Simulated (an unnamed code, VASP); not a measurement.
# Zr2CF2: VASP beside the unnamed code, part 2 of 2

One calculation is typed for both programs; each brings its own data sets. How far apart do they land? The cell is taken from a series of runs on this material, whose earlier steps may have relaxed, scaled, displaced or heated it; both programs get it as it stands.

VASP 6.6.1 and the unnamed code.

So far: The starting structure; the unnamed code: zone-centre phonons, PBE; VASP: zone-centre phonons, PBE.

**3. VASP: zone-centre phonons, PBE (continued)**

Level of this step: PBE; plane waves and PAW (C, Zr_sv, F) (VASP).

Numbers of over 12 decimals in the logs are rounded to 6 here.

From OUTCAR (step 3):

```text
ion  position               nearest neighbor table
   1  0.000  0.000  0.301-   3 2.27   2 2.27   3 2.27   2 2.27   3 2.27   2 2.27
   2  0.333  0.667  0.338-   1 2.27   1 2.27   1 2.27   4 2.33   4 2.33   4 2.33   3 3.11   3 3.11
                             3 3.11
   3  0.667  0.333  0.264-   1 2.27   1 2.27   1 2.27   5 2.33   5 2.33   5 2.33   2 3.11   2 3.11
                             2 3.11
   4  0.667  0.333  0.378-   2 2.33   2 2.33   2 2.33
   5  0.333  0.667  0.224-   3 2.33   3 2.33   3 2.33

  LATTYP: Found a hexagonal cell.
 ALAT       =     3.3040257097
 C/A-ratio  =    10.0483479600

 Subroutine GETGRP returns: Found 12 space group operations
 (whereof  6 operations were pure point group operations)

The static configuration has the point symmetry C_3v.
 The point group associated with its full space group is D_3d.

 Found     19 irreducible k-points:

   k-points           NKPTS =     19   k-points in BZ     NKDIM =     19   number of bands    NBANDS=     27

   dimension x,y,z NGX =    28 NGY =   28 NGZ =  270
   dimension x,y,z NGXF=    56 NGYF=   56 NGZF=  540

   ENCUT  =  600.0 eV  44.10 Ry    6.64 a.u.   6.60  6.60 66.31*2*pi/ulx,y,z

   NELECT =      42.0000    total number of electrons

 k-points in reciprocal lattice and weights: Automatic mesh
   0.00000000  0.00000000  0.00000000       0.007
   0.08333333  0.00000000  0.00000000       0.042
   0.16666667  0.00000000  0.00000000       0.042
   0.25000000  0.00000000  0.00000000       0.042
   0.33333333  0.00000000  0.00000000       0.042
   0.41666667  0.00000000  0.00000000       0.042
   0.50000000  0.00000000  0.00000000       0.021
   0.08333333  0.08333333  0.00000000       0.042
   0.16666667  0.08333333  0.00000000       0.083
[...]
0.33333333  0.25000000  0.00000000       0.083
   0.33333333  0.33333333  0.00000000       0.014

 average (electrostatic) potential at core
       1 -55.7891       2 -85.6500       3 -85.6500       4 -83.1047       5 -83.1047

  Total        0.0153043      0.0153043     -0.0434930     -0.0000000     -0.0000000      0.0000000
  in kB        0.0781210      0.0781210     -0.2220111     -0.0000000     -0.0000000      0.0000000
  external PRESSURE =      -0.0219230 kB  Pullay stress =       0.0000000 kB

  energy-cutoff  :      600.00
  volume of cell :      313.87
      direct lattice vectors                 reciprocal lattice vectors
     3.304025710  0.000000000  0.000000000     0.302661083  0.174741458  0.000000000
    -1.652012855  2.861370199  0.000000000     0.000000000  0.349482916  0.000000000
     0.000000000  0.000000000 33.200000000     0.000000000  0.000000000  0.030120482

 POSITION                                       TOTAL-FORCE (eV/Angst)
 -----------------------------------------------------------------------------------
      0.00000      0.00000     10.00000        -0.000000      0.000000      0.000000
     -0.00000      1.90758     11.23071        -0.000000      0.000000      0.004572
      1.65201      0.95379      8.76929         0.000000      0.000000     -0.004572
      1.65201      0.95379     12.56239        -0.000000     -0.000000      0.017221
     -0.00000      1.90758      7.43761         0.000000     -0.000000     -0.017221
 -----------------------------------------------------------------------------------
    total drift:                                0.000000     -0.000000      0.000155

 Eigenvectors and eigenvalues of the dynamical matrix
 ----------------------------------------------------

   1 f  =   18.792680 THz   118.077893 2PiTHz  626.856343 cm-1    77.720246 meV
             X         Y         Z           dx          dy          dz
      0.000000  0.000000 10.000000     0.405677   -0.882489    0.000000
     -0.000000  1.907580 11.230706    -0.069757    0.151745    0.000000
      1.652013  0.953790  8.769294    -0.069757    0.151745    0.000000
      1.652013  0.953790 12.562391    -0.008630    0.018773    0.000000
     -0.000000  1.907580  7.437609    -0.008630    0.018773    0.000000

   2 f  =   18.792680 THz   118.077893 2PiTHz  626.856343 cm-1    77.720246 meV
             X         Y         Z           dx          dy          dz
      0.000000  0.000000 10.000000    -0.882489   -0.405677    0.000000
     -0.000000  1.907580 11.230706     0.151745    0.069757   -0.000000
      1.652013  0.953790  8.769294     0.151745    0.069757    0.000000
      1.652013  0.953790 12.562391     0.018773    0.008630    0.000000
     -0.000000  1.907580  7.437609     0.018773    0.008630    0.000000

   3 f  =   17.511370 THz   110.027182 2PiTHz  584.116427 cm-1    72.421174 meV
             X         Y         Z           dx          dy          dz
      0.000000  0.000000 10.000000     0.000000    0.000000    0.956799
     -0.000000  1.907580 11.230706    -0.000000   -0.000000   -0.198342
      1.652013  0.953790  8.769294    -0.000000   -0.000000   -0.198342
      1.652013  0.953790 12.562391     0.000000    0.000000    0.054112
     -0.000000  1.907580  7.437609     0.000000    0.000000    0.054112

   4 f  =   12.282849 THz    77.175418 2PiTHz  409.711749 cm-1    50.797760 meV
             X         Y         Z           dx          dy          dz
      0.000000  0.000000 10.000000    -0.000000    0.000000    0.000000
     -0.000000  1.907580 11.230706     0.000000    0.000000   -0.402819
      1.652013  0.953790  8.769294     0.000000    0.000000    0.402819
      1.652013  0.953790 12.562391    -0.000000    0.000000    0.581151
     -0.000000  1.907580  7.437609    -0.000000   -0.000000   -0.581151

   5 f  =   11.684462 THz    73.415637 2PiTHz  389.751684 cm-1    48.323028 meV
             X         Y         Z           dx          dy          dz
      0.000000  0.000000 10.000000     0.000000    0.000000   -0.181012
     -0.000000  1.907580 11.230706     0.000000   -0.000000   -0.260711
      1.652013  0.953790  8.769294     0.000000   -0.000000   -0.260711
      1.652013  0.953790 12.562391    -0.000000    0.000000    0.644707
     -0.000000  1.907580  7.437609    -0.000000    0.000000    0.644707

   6 f  =    7.030573 THz    44.174391 2PiTHz  234.514663 cm-1    29.076099 meV
             X         Y         Z           dx          dy          dz
      0.000000  0.000000 10.000000     0.000000    0.000000    0.000000
     -0.000000  1.907580 11.230706     0.000000    0.000000   -0.581151
      1.652013  0.953790  8.769294     0.000000    0.000000    0.581151
      1.652013  0.953790 12.562391    -0.000000   -0.000000   -0.402819
     -0.000000  1.907580  7.437609    -0.000000   -0.000000    0.402819

   7 f  =    6.944115 THz    43.631164 2PiTHz  231.630759 cm-1    28.718541 meV
             X         Y         Z           dx          dy          dz
      0.000000  0.000000 10.000000     0.029029   -0.063145   -0.000000
     -0.000000  1.907580 11.230706     0.117820   -0.256288   -0.000000
      1.652013  0.953790  8.769294     0.117820   -0.256288    0.000000
      1.652013  0.953790 12.562391    -0.270057    0.587443   -0.000000
     -0.000000  1.907580  7.437609    -0.270057    0.587443    0.000000

   8 f  =    6.944115 THz    43.631164 2PiTHz  231.630759 cm-1    28.718541 meV
             X         Y         Z           dx          dy          dz
      0.000000  0.000000 10.000000    -0.063145   -0.029029   -0.000000
     -0.000000  1.907580 11.230706    -0.256288   -0.117820   -0.000000
      1.652013  0.953790  8.769294    -0.256288   -0.117820    0.000000
      1.652013  0.953790 12.562391     0.587443    0.270057   -0.000000
     -0.000000  1.907580  7.437609     0.587443    0.270057    0.000000

   9 f  =    6.562250 THz    41.231830 2PiTHz  218.893082 cm-1    27.139271 meV
             X         Y         Z           dx          dy          dz
      0.000000  0.000000 10.000000    -0.000000    0.000000   -0.000000
     -0.000000  1.907580 11.230706    -0.137321    0.298708   -0.000000
      1.652013  0.953790  8.769294     0.137321   -0.298708   -0.000000
      1.652013  0.953790 12.562391     0.261489   -0.568806   -0.000000
     -0.000000  1.907580  7.437609    -0.261489    0.568806   -0.000000

  10 f  =    6.562250 THz    41.231830 2PiTHz  218.893082 cm-1    27.139271 meV
             X         Y         Z           dx          dy          dz
      0.000000  0.000000 10.000000     0.000000    0.000000   -0.000000
     -0.000000  1.907580 11.230706     0.298708    0.137321   -0.000000
      1.652013  0.953790  8.769294    -0.298708   -0.137321    0.000000
      1.652013  0.953790 12.562391    -0.568806   -0.261489   -0.000000
     -0.000000  1.907580  7.437609     0.568806    0.261489    0.000000

  11 f  =    4.881174 THz    30.669321 2PiTHz  162.818442 cm-1    20.186905 meV
             X         Y         Z           dx          dy          dz
      0.000000  0.000000 10.000000     0.000000   -0.000000    0.000000
     -0.000000  1.907580 11.230706    -0.261487    0.568807    0.000000
      1.652013  0.953790  8.769294     0.261487   -0.568807    0.000000
      1.652013  0.953790 12.562391    -0.137319    0.298708    0.000000
     -0.000000  1.907580  7.437609     0.137319   -0.298708    0.000000

  12 f  =    4.881174 THz    30.669321 2PiTHz  162.818442 cm-1    20.186905 meV
             X         Y         Z           dx          dy          dz
      0.000000  0.000000 10.000000     0.000000   -0.000000    0.000000
     -0.000000  1.907580 11.230706    -0.568807   -0.261487    0.000000
      1.652013  0.953790  8.769294     0.568807    0.261487    0.000000
      1.652013  0.953790 12.562391    -0.298708   -0.137319    0.000000
     -0.000000  1.907580  7.437609     0.298708    0.137319    0.000000

  13 f/i=    0.006191 THz     0.038897 2PiTHz    0.206498 cm-1     0.025602 meV
             X         Y         Z           dx          dy          dz
      0.000000  0.000000 10.000000     0.227582   -0.003967    0.000000
     -0.000000  1.907580 11.230706     0.626437   -0.010919    0.000000
      1.652013  0.953790  8.769294     0.626437   -0.010919    0.000000
      1.652013  0.953790 12.562391     0.285531   -0.004977    0.000000
     -0.000000  1.907580  7.437609     0.285531   -0.004977    0.000000

  14 f/i=    0.006191 THz     0.038897 2PiTHz    0.206498 cm-1     0.025602 meV
             X         Y         Z           dx          dy          dz
      0.000000  0.000000 10.000000    -0.003967   -0.227582    0.000000
     -0.000000  1.907580 11.230706    -0.010919   -0.626437    0.000000
      1.652013  0.953790  8.769294    -0.010919   -0.626437    0.000000
      1.652013  0.953790 12.562391    -0.004977   -0.285531    0.000000
     -0.000000  1.907580  7.437609    -0.004977   -0.285531    0.000000

  15 f/i=    0.009764 THz     0.061352 2PiTHz    0.325707 cm-1     0.040383 meV
             X         Y         Z           dx          dy          dz
      0.000000  0.000000 10.000000    -0.000000    0.000000    0.227530
     -0.000000  1.907580 11.230706    -0.000000    0.000000    0.626650
      1.652013  0.953790  8.769294    -0.000000    0.000000    0.626650
      1.652013  0.953790 12.562391    -0.000000    0.000000    0.285350
     -0.000000  1.907580  7.437609    -0.000000    0.000000    0.285350

 ELASTIC MODULI CONTR FROM IONIC RELAXATION (kBar)
 Direction    XX          YY          ZZ          XY          YZ          ZX
 --------------------------------------------------------------------------------
 XX        -103.9125    -62.2242   -215.9008      0.0000     72.8833     -0.0000
 YY         -62.2242   -103.9125   -215.9008      0.0000    -72.8833      0.0000
 ZZ        -215.9008   -215.9008   -562.9921      0.0000     -0.0000      0.0000
 XY           0.0000      0.0000      0.0000    -20.8442      0.0000     76.5184
 YZ          72.8833    -72.8833     -0.0000      0.0000   -256.5989      0.0000
 ZX          -0.0000      0.0000      0.0000     76.5184      0.0000   -281.4281
 --------------------------------------------------------------------------------
```

**4. Comparison**

Known differences besides the potentials themselves: the unnamed code cuts the interaction across the vacuum, VASP repeats the sheet without a dipole correction; the cutoff is 420 eV in the unnamed code and 600 eV in VASP. Total energies have different zeros and are not compared.

The two programs side by side:

```tsv
quantity	unnamed code	VASP	difference
optical mode 1 to 2 (cm⁻¹)	162.3	162.8	-0.30 %
optical mode 3 to 4 (cm⁻¹)	214.2	218.9	-2.15 %
optical mode 5 to 6 (cm⁻¹)	228.6	231.6	-1.32 %
optical mode 7 (cm⁻¹)	233.8	234.5	-0.29 %
optical mode 8 (cm⁻¹)	393.4	389.8	+0.93 %
optical mode 9 (cm⁻¹)	407.9	409.7	-0.43 %
optical mode 10 (cm⁻¹)	582.2	584.1	-0.33 %
optical mode 11 to 12 (cm⁻¹)	625.0	626.9	-0.30 %
```

Modes are paired by rising frequency, not by their patterns, so a pair may set unlike modes beside each other; they are those without the splitting of longitudinal modes. Where the cell holds vacuum, a pressure given here is an average over it and none of the material.

**5. Results**

* r.m.s. difference of the optical zone-centre modes, each program's sorted by frequency (zone-centre phonons, PBE): 2.8 cm⁻¹
* difference in optical mode 3 to 4 (zone-centre phonons, PBE): -2.2 %

The r.m.s. difference of the optical zone-centre modes, each program's sorted by frequency is 2.8 cm⁻¹ (zone-centre phonons, PBE). Among the rows given in per cent, the largest difference of the zone-centre phonons, PBE pair is in optical mode 3 to 4, -2.2 %. How closely two codes agree says nothing of how well the functional describes the real material.

What the underlying runs cost (DFPT phonons, PBE, Zr2CF2, 5 atoms, k-mesh 12×12×1), on shared hosts:

| program | cutoff | hardware | wall time |
| --- | --- | --- | --- |
| VASP | 600 eV | 2 MPI ranks of AMD EPYC 9R45 (Zen 5) | not given |
| unnamed code | 420 eV | 8 threads of Intel Xeon 6975P-C (Granite Rapids) | 69 s |

[Lines on the potential files, build, host, timing and source positions are cut from VASP's logs without a mark.]

[Logs are printed without paths, hosts, clocks, repeated set-up lines and the standing remarks that a program may print on its own settings, such as how far it seeks lower states.]

[Hosts, paths, dates, database ids (printed as entryN), source tags and the programs' standing remarks are cut or masked in the printed files.]

[VASP runs that did not converge can be left out without a line of their own.]
